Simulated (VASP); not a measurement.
# GeBr4 (P6/mmm) in VASP: single point with PBE

Aim: the single point of GeBr4 with PBE.

Program: VASP 6.6.1. These are calculated values, not measurements. Logs are shortened: lines on timing, memory, paths and dates and some standing lists are left out, and cuts for length are marked.

## 1. The cell of the first run

Symmetry: P6/mmm, No. 191, hexagonal system. Conventional cell: a = 6.145 Å, b = 6.145 Å, c = 5.611 Å, α = 90.00°, β = 90.00°, γ = 120.00°. Within 3.7 Å of Ge (site symmetry 6/mmm) lie 8 Br at 2.81 to 3.07 Å. Within 4.0 Å of Br (site symmetry mmm) lie 2 Ge at 3.07 Å and 4 Br at 3.07 Å. Br (site symmetry 6/mmm) has 2 Ge at 2.81 Å within 3.7 Å.

The cell was built from a structure type or drawn by symmetry, and may not be a known phase.

## 2. Single point, PBE

INCAR

```
PREC     = Accurate       # precision mode
ENCUT    = 500            # plane-wave cutoff, eV
EDIFF    = 1E-6           # SCF threshold, eV
ISMEAR   = 0              # smearing method
SIGMA    = 0.15           # smearing width, eV
LREAL    = F              # projectors in reciprocal space
LASPH    = T              # aspherical terms in the spheres
NELM     = 120            # most SCF steps
ALGO     = Normal         # electronic algorithm
ISIF     = 2              # what is computed and relaxed
LWAVE    = F              # write WAVECAR
LCHARG   = F              # write CHGCAR
GGA      = PE             # functional
NBANDS   = 29             # bands
GGA_COMPAT= F
```

KPOINTS

```
Automatic mesh
0
Gamma
  2 2 2
```

POSCAR

```
GeBr4
1.0
    6.1451600028     -0.0000000028      0.0000000000
   -3.0725799990      5.3218646742      0.0000000000
    0.0000000000      0.0000000000      5.6109745207
Ge Br
1 4
Direct
    0.0000000000      0.0000000000      0.5000000000
    0.5000000000      0.0000000000      0.5000000000
    0.0000000000      0.5000000000      0.5000000000
    0.5000000000      0.5000000000      0.5000000000
    0.0000000000      0.0000000000      0.0000000000
```

Potentials or basis: VASP PAW PBE potentials, release 64 (Ge_d, Br).

Started as:

```sh
$ cat potpaw_PBE.64/Ge_d/POTCAR potpaw_PBE.64/Br/POTCAR > POTCAR
$ mpirun -np 1 vasp_std > vasp.out
```

OUTCAR:

```text
PREC = Accurate
   ENCUT = 500
   EDIFF = 1E-6
   ISMEAR = 0
   LREAL = F
   LASPH = T
   NELM = 120
   ISIF = 2
   GGA = PE

 ion  position               nearest neighbor table
   1  0.000  0.000  0.500-   5 2.81   5 2.81
   2  0.500  0.000  0.500-
   3  0.000  0.500  0.500-
   4  0.500  0.500  0.500-
   5  0.000  0.000  0.000-   1 2.81   1 2.81

  LATTYP: Found a hexagonal cell.
 ALAT       =     6.1451600028
 C/A-ratio  =     0.9130721606

  Lattice vectors:

 A1 = (   6.1451600028,  -0.0000000028,   0.0000000000)
 A2 = (  -3.0725799990,   5.3218646742,   0.0000000000)
 A3 = (   0.0000000000,   0.0000000000,   5.6109745207)

Analysis of symmetry for initial positions (statically):
=====================================================================
 Subroutine PRICEL returns:
 Original cell was already a primitive cell.

 Routine SETGRP: Setting up the symmetry group for a
 hexagonal supercell.

 Subroutine GETGRP returns: Found 24 space group operations
 (whereof 24 operations were pure point group operations)
 out of a pool of 24 trial point group operations.

The static configuration has the point symmetry D_6h.

Analysis of symmetry for dynamics (positions and initial velocities):
=====================================================================
 Subroutine PRICEL returns:
 Original cell was already a primitive cell.

 Routine SETGRP: Setting up the symmetry group for a
 hexagonal supercell.

 Subroutine GETGRP returns: Found 24 space group operations
 (whereof 24 operations were pure point group operations)
 out of a pool of 24 trial point group operations.

The dynamic configuration has the point symmetry D_6h.

 Subroutine INISYM returns: Found 24 space group operations
 (whereof 24 operations are pure point group operations),
 and found     1 'primitive' translations

----------------------------------------------------------------------------------------

                                     Primitive cell

  volume of cell :     183.4997

  direct lattice vectors                    reciprocal lattice vectors
     6.145160003 -0.000000003  0.000000000     0.162729693  0.093952032  0.000000000
    -3.072579999  5.321864674  0.000000000     0.000000000  0.187904064  0.000000000
     0.000000000  0.000000000  5.610974521     0.000000000  0.000000000  0.178222160

  length of vectors
     6.145160003  6.145160003  5.610974521     0.187904064  0.187904064  0.178222160

  position of ions in fractional coordinates (direct lattice)
     0.000000000  0.000000000  0.500000000
     0.500000000  0.000000000  0.500000000
     0.000000000  0.500000000  0.500000000
     0.500000000  0.500000000  0.500000000
     0.000000000  0.000000000  0.000000000

  ion indices of the primitive-cell ions
   primitive index   ion index
                 1           1
                 2           2
                 3           3
                 4           4
                 5           5

----------------------------------------------------------------------------------------

 KPOINTS: Automatic mesh

Automatic generation of k-mesh.
 Grid dimensions read from file:
 generate k-points for:    2    2    2

 Generating k-lattice:

  Cartesian coordinates                     Fractional coordinates (reciprocal lattice)
     0.081364846  0.046976016  0.000000000     0.500000000  0.000000000  0.000000000
     0.000000000  0.093952032  0.000000000     0.000000000  0.500000000  0.000000000
     0.000000000  0.000000000  0.089111080     0.000000000  0.000000000  0.500000000

  Length of vectors
     0.093952032  0.093952032  0.089111080

  Shift w.r.t. Gamma in fractional coordinates (k-lattice)
     0.000000000  0.000000000  0.000000000

 Subroutine IBZKPT returns following result:
 ===========================================

 Found      4 irreducible k-points:

 Following reciprocal coordinates:
            Coordinates               Weight
  0.000000  0.000000  0.000000      1.000000
  0.500000  0.000000  0.000000      3.000000
  0.000000  0.000000  0.500000      1.000000
  0.500000  0.000000  0.500000      3.000000
   k-points           NKPTS =      4   k-points in BZ     NKDIM =      4   number of bands    NBANDS=     29
   number of dos      NEDOS =    301   number of ions     NIONS =      5
   total plane-waves  NPLWV =  96768
   dimension x,y,z NGX =    48 NGY =   48 NGZ =   42
   dimension x,y,z NGXF=    96 NGYF=   96 NGZF=   84
   ions per type =               1   4
   NGX,Y,Z   is equivalent  to a cutoff of  12.99, 12.99, 12.44 a.u.
   NGXF,Y,Z  is equivalent  to a cutoff of  25.97, 25.97, 24.89 a.u.
 SYSTEM =  unknown system
   PREC   = accura    normal or accurate (medium, high low for compatibility)
   ISTART =      0    job   : 0-new  1-cont  2-samecut
   ICHARG =      2    charge: 1-file 2-atom 10-const
   ISPIN  =      1    spin polarized calculation?
   LNONCOLLINEAR =      F non collinear calculations
   LSORBIT =      F    spin-orbit coupling
   LASPH  =      T    aspherical Exc in radial PAW
   ENCUT  =  500.0 eV  36.75 Ry    6.06 a.u.  11.20 11.20 10.23*2*pi/ulx,y,z
   NELM   =    120;   NELMIN=  2; NELMDL= -5     # of ELM steps
   EDIFF  = 0.1E-05   stopping-criterion for ELM
   LREAL  =      F    real-space projection
   EDIFFG = 0.1E-04   stopping-criterion for IOM
   NSW    =      0    number of steps for IOM
   IBRION =     -1    ionic relax: 0-MD 1-quasi-New 2-CG
   NFREE  =      0    steps in history (QN), initial steepest desc. (CG)
   ISIF   =      2    stress and relaxation
   ISYM   =      2    0-nonsym 1-usesym 2-fastsym
   POTIM  = 0.5000    time-step for ionic-motion
   TEBEG  =    0.0;   TEEND  =   0.0 temperature during run
   PSTRESS=    0.0 pullay stress
   NELECT =      42.0000    total number of electrons
   NUPDOWN=      -1.0000    fix difference up-down
   EMIN   =  10.00;   EMAX   =-10.00  energy-range for DOS
   EFERMI =   0.00;   METHOD = LEGACY
   ISMEAR =     0;   SIGMA  =   0.15  broadening in eV -4-tet -1-fermi 0-gaus
   EFERMI_NEDOS =   21; number of points for ismear=-14 and -15
   IALGO  =     38    algorithm
   IMIX   =      4    mixing-type and parameters
     AMIX     =   0.40;   BMIX     =  1.00
     AMIX_MAG =   1.60;   BMIX_MAG =  1.00
  volume/ion in A,a.u.               =      36.70       247.66
  Fermi-wavevector in a.u.,A,eV,Ry     =   1.001412  1.892394 13.644278  1.002826
  Thomas-Fermi vector in A             =   2.133832
   LORBIT       =      0    0 simple, 1 ext, 2 COOP (PROOUT), +10 PAW based schemes
   GGA     = PE    functional components
   LHFCALC =     F    Hartree Fock is set to
   AEXX    =    0.0000 exact exchange contribution
   IVDW    =     0    specifies the selected vdW correction
   LEPSILON=     F    determine dielectric tensor
   LRPA    =     F    only Hartree local field effects (RPA)
 non-spin polarized calculation
 Gauss-broadening in eV      SIGMA  =   0.15
  energy-cutoff  :      500.00
  volume of cell :      183.50
 maximum number of plane-waves:      4677
 NGX is ok and might be reduce to    48
   NGX = 23   NGY = 23   NGZ = 21

 number of electron      41.9999982 magnetization

 Free energy of the ion-electron system (eV)
  ---------------------------------------------------
  ext. energy  EPLUGINS =         0.00000000
  ---------------------------------------------------
  free energy    TOTEN  =       -11.04816433 eV

  energy without entropy =      -10.97628855  energy(sigma->0) =      -11.01222644

 E-fermi :  -0.0802     XC(G=0):  -7.4228

 val. band max:       -0.5731878763   @ k =   0.5000   0.0000   0.5000
 cond. band min:      -0.0094272160   @ k =   0.5000   0.0000   0.0000
 fundamental gap:      0.5637606603
 Fermi energy:        -0.0802368516

 k-point     1 :       0.0000    0.0000    0.0000
  band No.  band energies     occupation
      1     -25.7124      2.00000
      2     -25.7124      2.00000
      3     -25.6879      2.00000
      4     -25.6879      2.00000
      5     -25.6853      2.00000
      6     -15.6870      2.00000
[... 21 lines left out ...]
     28       6.3519      0.00000
     29       7.3226      0.00000

 k-point     2 :       0.5000    0.0000    0.0000
  band No.  band energies     occupation
      1     -25.7124      2.00000
      2     -25.7123      2.00000
      3     -25.6879      2.00000
      4     -25.6879      2.00000
      5     -25.6852      2.00000
      6     -15.2267      2.00000
[... 21 lines left out ...]
     28       7.1896      0.00000
     29       8.4874      0.00000

 k-point     3 :       0.0000    0.0000    0.5000
  band No.  band energies     occupation
      1     -25.7124      2.00000
      2     -25.7124      2.00000
      3     -25.6879      2.00000
      4     -25.6879      2.00000
      5     -25.6847      2.00000
      6     -15.6700      2.00000
[... 21 lines left out ...]
     28       7.7717      0.00000
     29       7.7718      0.00000

 k-point     4 :       0.5000    0.0000    0.5000
  band No.  band energies     occupation
      1     -25.7124      2.00000
      2     -25.7123      2.00000
      3     -25.6879      2.00000
      4     -25.6879      2.00000
      5     -25.6846      2.00000
      6     -15.2238      2.00000
[... 21 lines left out ...]
     28       8.0457      0.00000
     29       8.5455      0.00000

------------------------ aborting loop because EDIFF is reached ----------------------------------------

  FORCE on cell =-STRESS in cart. coord.  units (eV):
  Direction    XX          YY          ZZ          XY          YZ          ZX
  --------------------------------------------------------------------------------------
  -------------------------------------------------------------------------------------
  Total       -0.2432396     -0.2432396     -0.7524514      0.0000000      0.0000000     -0.0000000
  in kB       -2.1237801     -2.1237801     -6.5698240      0.0000000      0.0000000     -0.0000000
  external PRESSURE =      -3.6057947 kB  Pullay stress =       0.0000000 kB

 VOLUME and BASIS-vectors are now :
 -----------------------------------------------------------------------------
  energy-cutoff  :      500.00
  volume of cell :      183.50
      direct lattice vectors                 reciprocal lattice vectors
     6.145160003 -0.000000003  0.000000000     0.162729693  0.093952032  0.000000000
    -3.072579999  5.321864674  0.000000000     0.000000000  0.187904064  0.000000000
     0.000000000  0.000000000  5.610974521     0.000000000  0.000000000  0.178222160

 POSITION                                       TOTAL-FORCE (eV/Angst)
 -----------------------------------------------------------------------------------
      0.00000      0.00000      2.80549        -0.000000      0.000000      0.000000
      3.07258     -0.00000      2.80549        -0.000000      0.000000      0.000000
     -1.53629      2.66093      2.80549         0.000000      0.000000      0.000000
      1.53629      2.66093      2.80549        -0.000000      0.000000      0.000000
      0.00000      0.00000      0.00000        -0.000000      0.000000      0.000000
 -----------------------------------------------------------------------------------
    total drift:                                0.000000      0.000000     -0.000000

  FREE ENERGIE OF THE ION-ELECTRON SYSTEM (eV)
  ---------------------------------------------------
  free  energy   TOTEN  =       -11.0481643263 eV

  energy  without entropy=      -10.9762885471  energy(sigma->0) =      -11.01222644
```

Wall time 38 s (1 thread of Intel Xeon 8259CL, shared host); peak memory 0.29 GiB.

What came out:

```yaml
Free_energy: -11.0482 eV
Pressure: -0.4 GPa
Band_gap_on_the_k_mesh: zero (bands 21 and 22 overlap by 0.08 eV)
```

Levels at points of the mesh, in eV from the Fermi level:
| k point | band 17 | band 18 | band 19 | band 20 | band 21 | band 22 | band 23 | band 24 |
| --- | --- | --- | --- | --- | --- | --- | --- | --- |
| (0.00, 0.00, 0.00) | -1.50 | -1.13 | -1.13 | -0.68 | 0.15 | 0.15 | 3.98 | 3.98 |
| (0.50, 0.00, 0.00) | -2.05 | -1.91 | -1.56 | -1.54 | -1.08 | 0.07 | 1.16 | 3.30 |
| (0.00, 0.00, 0.50) | -1.28 | -1.28 | -0.81 | -0.68 | 0.10 | 0.10 | 1.65 | 3.68 |
| (0.50, 0.00, 0.50) | -2.22 | -1.88 | -0.94 | -0.93 | -0.49 | 0.07 | 0.56 | 1.37 |

Caveat: the k points lie up to 0.59 Å⁻¹ apart.
